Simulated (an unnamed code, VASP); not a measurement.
**Cross-check of CoSi2 (CoSi2 strained to the junction's net) between VASP and the unnamed code**

One calculation is typed for both programs; each brings its own data sets. How far apart do they land? The cell is generated by rule, not measured, and may not be a known phase. Of the first pair: The structure shown is the start of the unnamed-code relaxation below; VASP solves that cell, so the two are compared at the walk's first step.

Main program and level: unnamed code; plane waves, with VASP 6.6.1 beside it; PBE.

### 1. Starting point

It takes space group R-3m (No. 166, trigonal). The conventional cell has a = 3.868 Å, b = 3.868 Å, c = 9.150 Å, α = 90.00°, β = 90.00°, γ = 120.00°. Si has 4 Co at 2.29 to 2.36 Å nearest. Co has 8 Si at 2.29 to 2.36 Å nearest. Farther neighbours are not listed.

### 2. The unnamed code: relaxation, PBE

The unnamed code runs on its default PAW (the set named soft_2) files.

The two programs are compared at the cell with which this relaxation starts, whose forces are those of its first step.

input.yaml reads:

```yaml
crystal:
  lattice:
    - [3.868, 0.0, 0.0]
    - [-1.934, 3.3497862618, 0.0]
    - [0.0, 0.0, 9.150208531]
  atoms:
    - { symbol: Si, position: [0.0, 0.0, 0.0] }
    - { symbol: Co, position: [0.6666666667, 0.3333333333, 0.0833333333] }
    - { symbol: Si, position: [0.3333333333, 0.6666666667, 0.1666666667] }
    - { symbol: Si, position: [0.6666666667, 0.3333333333, 0.3333333333] }
    - { symbol: Co, position: [0.3333333333, 0.6666666667, 0.4166666667] }
    - { symbol: Si, position: [0.0, 0.0, 0.5] }
    - { symbol: Si, position: [0.3333333333, 0.6666666667, 0.6666666667] }
    - { symbol: Co, position: [0.0, 0.0, 0.75] }
    - { symbol: Si, position: [0.6666666667, 0.3333333333, 0.8333333333] }
kpoints:
  mp_grid: { grid: [12, 12, 3] }
scf:
  occupations: { method: fermi_dirac, width: 0.1 }
  max_iter: 150
hamiltonian:
  xc: pbe
relax:
  f_tol: 0.01
  max_steps: 40
  cell: { fix: [a, b, angles] }
```

Run with:

```sh
dft run input.yaml --threads 8 --pin off --max-ram 24576MiB --backend cpu --events-out ev --progress --plain --runs-dir out
```

Numbers of over 12 decimals in the logs are rounded to 6 here.

Log:

```text
Engine: dft, aarch64-unknown-linux-gnu
Pseudopotentials: kind: paw
Pseudopotential: Si, paw, valence charge 4, recommended cutoff 420 eV (normal), Si.paw
Pseudopotential: Co, paw, valence charge 17, recommended cutoff 420 eV (normal), Co.paw
Functional definition: PBE
  parameter kappa = 0.804
  parameter beta = 0.066725
  exchange = pbe_x(kappa = kappa, mu = beta*pi^2/3)
  correlation = pbe_c(beta = beta)
Crystal: 9 atoms, lattice volume = 118.559 Å³
Basis set: ecut = 420 eV, 2311 PW (Γ), exchange–correlation on 54×54×128 points (8 copies of the dense FFT grid, shifted against one another)
Bands: 47, of which v1, the nominal top of the filled ones, is band 38 counted from 1 (37 counted from 0)
Symmetry: 36 space group operations
Space group: R-3m (ITA 166), of the structure as read, at distance tolerance 4.9e-5 Å
k-points: 50 of 432
Non-local potential: Si, projectors of the file, l = 0: 2, l = 1: 2, l = 2: 2
Non-local potential: Co, projectors of the file, l = 0: 3, l = 1: 2, l = 2: 3, l = 3: 1
PAW form: soft (Blöchl's): semilocal exchange-correlation on the pseudo side does not see the compensation charge
PAW one-centre angular grid: Si, 110 points (default); XC on 64 Gauss nodes
PAW one-centre angular grid: Co, 590 points (default); XC on 64 Gauss nodes
Initial density: superposition of atomic densities (neutral atoms: chi_scale 0, normalization atom), corrected by the library's trained network
Initial wavefunctions: pseudopotential atomic-orbital guess
Functional: x = pbe(κ = 0.804, μ = 0.219515), c = pbe(β = 0.066725)
SCF iter   1: F=—  HF=-19197.470498 eV  |F-HF|=—  |Δ(HF+E_count)|=         —  Δρ=3.88e-3  dr2=1.90e-2  ethr=1.77e-3  ⟨swp⟩=7.5  Hψ=9966  notcnv=0  defer=7
preconditioner: auto → Kerker (q_TF=auto, 2.528 Å⁻¹)  [metal: Δε(μ)=0.034 eV  Ē_g=6.989 eV  σ=0.100 eV  W_gap=0.09  n_scr=36 (ndim 8)  ℏωp=24.4 eV  f_vac=0.004  D(μ)=2.98/eV (n_scr^D=24)]
SCF iter   2: F=—  HF=-19197.471122 eV  |F-HF|=—  |Δ(HF+E_count)|=   6.24e-4  Δρ=3.24e-3  dr2=1.42e-2  ethr=2.53e-5  ⟨swp⟩=2.0  Hψ=3596  notcnv=0  defer=9
SCF iter   3: F=—  HF=-19197.472312 eV  |F-HF|=—  |Δ(HF+E_count)|=   1.19e-3  Δρ=4.57e-3  dr2=1.55e-2  ethr=1.89e-5  ⟨swp⟩=2.0  Hψ=3264  notcnv=0  defer=11
SCF iter   4: F=—  HF=-19197.471065 eV  |F-HF|=—  |Δ(HF+E_count)|=   1.25e-3  Δρ=1.95e-3  dr2=2.84e-3  ethr=1.89e-5  ⟨swp⟩=1.0  Hψ=2298  notcnv=0  defer=10
SCF iter   5: F=—  HF=-19197.470928 eV  |F-HF|=—  |Δ(HF+E_count)|=   1.37e-4  Δρ=1.39e-4  dr2=3.24e-5  ethr=3.79e-6  ⟨swp⟩=2.0  Hψ=2735  notcnv=0  defer=10
SCF iter   6: F=—  HF=-19197.470918 eV  |F-HF|=—  |Δ(HF+E_count)|=   1.08e-5  Δρ=2.04e-4  dr2=3.30e-5  ethr=4.32e-8  ⟨swp⟩=2.0  Hψ=4123  notcnv=0  defer=10
SCF iter   7: F=—  HF=-19197.470920 eV  |F-HF|=—  |Δ(HF+E_count)|=   2.63e-6  Δρ=1.69e-5  dr2=3.24e-7  ethr=4.32e-8  ⟨swp⟩=2.6  Hψ=3349  notcnv=0  defer=10
SCF iter   8: F=-19197.470920 eV  HF=-19197.470920 eV  |F-HF|=2.99e-8  |Δ(HF+E_count)|=   2.03e-7  Δρ=6.69e-6  dr2=3.59e-8  ethr=1.33e-10  ⟨swp⟩=4.1  Hψ=7735  notcnv=0
SCF 1 converged in 8 iterations: F = -19197.470920 eV  dr2 = 3.59e-8
  greatest PAW one-centre occupation: 1.000 electrons in one spin orbital (limit 2), on the Co atom at site 7 (counted from 0), in its partial waves of l = 0
relax step   1: F+E_penalty+E_count = -19197.47092033 eV  Δ(F+E_penalty+E_count) = +0.000e0 eV  max|allowed force component| = 3.443e-1 eV/Å  Δτ_max = 0.0000 Å  P = -4.131 GPa  Ω = 118.559 Å³  fix = [a, b, alpha, beta, gamma]  reactions: a -7.587, b -7.587 GPa  (8 SCF iters, dr2 threshold 1.00e-7 eV, accepted)
[...]
relax step   5: F+E_penalty+E_count = -19197.50173778 eV  Δ(F+E_penalty+E_count) = -3.464e-5 eV  max|allowed force component| = 3.696e-4 eV/Å  Δτ_max = 0.0000 Å  P = -4.420 GPa  Ω = 118.633 Å³  fix = [a, b, alpha, beta, gamma]  reactions: a -6.655, b -6.655 GPa  stress off target by 5.11e-2 GPa on what of the cell is left free  SCF on the basis re-selected at this cell (its energy is not comparable with the rows above)  (8 SCF iters)
[...]
relax step   6: F+E_penalty+E_count = -19197.50173221 eV  Δ(F+E_penalty+E_count) = +5.572e-6 eV  max|allowed force component| = 1.299e-4 eV/Å  Δτ_max = 0.0001 Å  P = -4.446 GPa  Ω = 118.652 Å³  energy of the carried Pulay correction = -8.356e-6 eV  fix = [a, b, alpha, beta, gamma]  reactions: a -6.668, b -6.668 GPa  (6 SCF iters, dr2 threshold 6.53e-9 eV, accepted)
[...]
relax step   7: F+E_penalty+E_count = -19197.50174206 eV  Δ(F+E_penalty+E_count) = -9.850e-6 eV  max|allowed force component| = 1.303e-4 eV/Å  Δτ_max = 0.0000 Å  P = -4.446 GPa  Ω = 118.652 Å³  fix = [a, b, alpha, beta, gamma]  reactions: a -6.668, b -6.668 GPa  stress off target by 2.48e-3 GPa on what of the cell is left free  SCF on the basis re-selected at this cell (its energy is not comparable with the rows above)  (8 SCF iters)
basis re-selected at this cell: Δ(F+E_penalty+E_count) = -9.850e-6 eV, ΔP = +0.000 GPa vs the last step (what re-selecting the basis moved, of the pressure what is left beyond the Pulay correction that the steps carried, after the strain that the cell walked since its last selection, with what the two solves' SCF thresholds leave and, on support functions, any second-order correction that the steps lacked; it is no m [...]
SCF converged after 8 iterations
Free energy (F): -19197.501742 eV
Harris-Foulkes:  -19197.501742 eV  (|F-HF|=0.00e0)
Internal energy: -19197.399586 eV  (E = F + TS)
E sigma→0 (E₀):  -19197.450664 eV
Entropy (-TS):   -0.102156 eV (-11.351 meV/atom)
Fermi energy:    12.410758 eV
--- Per-component energies (eV) ---
  E_band       = -881.489208
  E_kinetic    = 1635.293405
  E_local      = -12387.609818  (includes V_loc(G=0)·N_el)
  E_nonlocal   = 1503.002811
  E_hartree    = 5383.130606
  E_xc         = -819.563613
  E_vxc        = -912.110523  (∫ρ·V_xc dr)
  E_paw        = -7623.356515  (= ΣΔE_a)
  E_vpaw       = -1486.326684  (= ΣTr[D̂ρ^β])
  E_aug_tail   = 0.000378  (compensation charges beyond the density's cutoff)
  E_ewald      = -6888.296839
  E_smearing   = -0.102156  (= −TS)
  E_closure    = -0.000000  (closes the sum)
  Σ components = -19197.501742   (vs F -19197.501742, Δ=0.00e0)
--- Forces (eV/Å), atoms counted from 1 ---
  atom   1  Si    -0.00000000     0.00000000     0.00013028
  atom   2  Co     0.00000000    -0.00000000    -0.00000000
  atom   3  Si    -0.00000000    -0.00000000    -0.00013028
  atom   4  Si     0.00000000     0.00000000     0.00013028
  atom   5  Co    -0.00000000    -0.00000000     0.00000000
  atom   6  Si    -0.00000000    -0.00000000    -0.00013028
  atom   7  Si     0.00000000     0.00000000     0.00013028
  atom   8  Co     0.00000000     0.00000000     0.00000000
  atom   9  Si     0.00000000    -0.00000000    -0.00013028
  max |Σ_I F_I| component: 4.93e-17 eV/Å
--- Stress (GPa, compression-positive) ---
       -6.668028      -0.000000      -0.000000
        0.000000      -6.668028      -0.000000
       -0.000000       0.000000      -0.002480
  P = ⅓ Tr σ = -4.4462 GPa (-44.462 kbar)
--- Relaxed structure (5 steps of the walk, 5 accepted, 2 SCFs on fresh bases) ---
  F+E_penalty+E_count = -19197.50174206 eV   max|allowed force component| = 1.303e-4 eV/Å   (the final SCF, on the basis selected at the relaxed cell)
  cell:  # Å, volume = 118.6521 Å³
    - [3.868000, 0, 0]
    - [-1.934000, 3.349786, 0]
    - [0, 0, 9.157397]
  atoms:
    - { symbol: Si, position: [5.615654941234103e-19, 0, 0.00320728] }
    - { symbol: Co, position: [0.666667, 0.333333, 0.083333] }
    - { symbol: Si, position: [0.333333, 0.666667, 0.163459] }
    - { symbol: Si, position: [0.666667, 0.333333, 0.336541] }
    - { symbol: Co, position: [0.333333, 0.666667, 0.416667] }
    - { symbol: Si, position: [-5.615654941234104e-19, 0, 0.496793] }
    - { symbol: Si, position: [0.333333, 0.666667, 0.669874] }
    - { symbol: Co, position: [0, 0, 0.75] }
    - { symbol: Si, position: [0.666667, 0.333333, 0.830126] }
```

Wall time 14 s (8 threads of Arm Neoverse V2, shared host); peak memory 0.73 GiB.

The column dr2 measures how far the density is from self-consistency, as an energy; F and HF (Harris–Foulkes) agree once it is small.

### 3. VASP: single point, PBE, start cell, pair 1

The same cell, functional, mesh and smearing now go to VASP, with its own data sets.

Lines of VASP's logs that name or quote its potential files are left out.

INCAR reads:

```
SYSTEM = CoSi2
PREC = Accurate
ENCUT = 520
EDIFF = 1E-06
NELM = 120
ISMEAR = -1
SIGMA = 0.1
LREAL = .FALSE.
ALGO = Normal
GGA = PE
NBANDS = 34
LASPH = .TRUE.
LORBIT = 11
LWAVE = .FALSE.
LCHARG = .FALSE.
ISIF = 2
GGA_COMPAT = .FALSE.
KPAR = 2
```

POSCAR reads:

```
CoSi2
1.0
    3.8680000000      0.0000000000      0.0000000000
   -1.9340000000      3.3497860000      0.0000000000
    0.0000000000      0.0000000000      9.1502090000
Si Co
6 3
Direct
    0.0000000000      0.0000000000      0.0000000000
    0.3333333831      0.6666667662      0.1666666849
    0.6666666169      0.3333332338      0.3333333698
    0.0000000000      0.0000000000      0.4999999454
    0.3333333831      0.6666667662      0.6666666302
    0.6666666169      0.3333332338      0.8333333151
    0.6666666169      0.3333332338      0.0833332878
    0.3333333831      0.6666667662      0.4166666576
    0.0000000000      0.0000000000      0.7499999180
```

KPOINTS reads:

```
Automatic mesh
0
Gamma
12 12 3
0 0 0
```

The projector-augmented-wave data sets are Si and Co (PBE family, release 64).

Run with:

```sh
mpirun -np 2 vasp_std
```

Log:

```text
[banner, memory and clock lines left out]
running    2 mpi-ranks, on    1 nodes
 distrk:  each k-point on    1 cores,    2 groups
 distr:  one band on    1 cores,    1 groups

 POSCAR found type information on POSCAR SiCo
 POSCAR found :  2 types and       9 ions
 LDA part: xc-table for (Slater+PW92), standard interpolation
 POSCAR, INCAR and KPOINTS ok, starting setup
 FFT: planning ... GRIDC
 FFT: planning ... GRID_SOFT
 FFT: planning ... GRID
 WAVECAR not read
 entering main loop
       N       E                     dE             d eps       ncg     rms          rms(c)
DAV:   1     0.318970005848E+03    0.31897E+03   -0.20835E+04  3400   0.150E+03
DAV:   2    -0.346053065325E+02   -0.35358E+03   -0.33920E+03  3400   0.340E+02
DAV:   3    -0.609503289903E+02   -0.26345E+02   -0.25116E+02  4128   0.106E+02
DAV:   4    -0.620571148610E+02   -0.11068E+01   -0.10966E+01  4304   0.207E+01
DAV:   5    -0.621016397553E+02   -0.44525E-01   -0.44463E-01  4694   0.396E+00    0.244E+01
DAV:   6    -0.739963197015E+02   -0.11895E+02   -0.13225E+02  4772   0.148E+02    0.327E+01
DAV:   7    -0.575352668536E+02    0.16461E+02   -0.60338E+01  4494   0.122E+02    0.731E+00
DAV:   8    -0.581480609912E+02   -0.61279E+00   -0.77447E+00  4370   0.145E+01    0.552E+00
DAV:   9    -0.578296150821E+02    0.31845E+00   -0.10228E+00  4734   0.132E+01    0.151E+00
DAV:  10    -0.578309322092E+02   -0.13171E-02   -0.53986E-02  3846   0.146E+00    0.998E-01
DAV:  11    -0.578274468604E+02    0.34853E-02   -0.21415E-02  4758   0.179E+00    0.418E-01
DAV:  12    -0.578269084312E+02    0.53843E-03   -0.11447E-03  5230   0.406E-01    0.206E-01
DAV:  13    -0.578268838682E+02    0.24563E-04   -0.10980E-03  5218   0.329E-01    0.712E-02
DAV:  14    -0.578268327934E+02    0.51075E-04   -0.22846E-04  5232   0.192E-01    0.192E-02
DAV:  15    -0.578268346750E+02   -0.18816E-05   -0.12075E-05  3830   0.174E-02    0.644E-03
DAV:  16    -0.578268353364E+02   -0.66146E-06   -0.32092E-07  2240   0.511E-03
   1 F= -.57826835E+02 E0= -.57775975E+02  d E =-.101721E+00
```

(Part 1 of 2 ends here.)

[Lines on the potential files, build, host, timing and source positions are cut from VASP's logs without a mark.]

[Logs are printed without paths, hosts, clocks, repeated set-up lines and the standing remarks that a program may print on its own settings, such as how far it seeks lower states.]

[Hosts, paths, dates, database ids (printed as entryN), source tags and the programs' standing remarks are cut or masked in the printed files.]

[VASP runs that did not converge can be left out without a line of their own.]
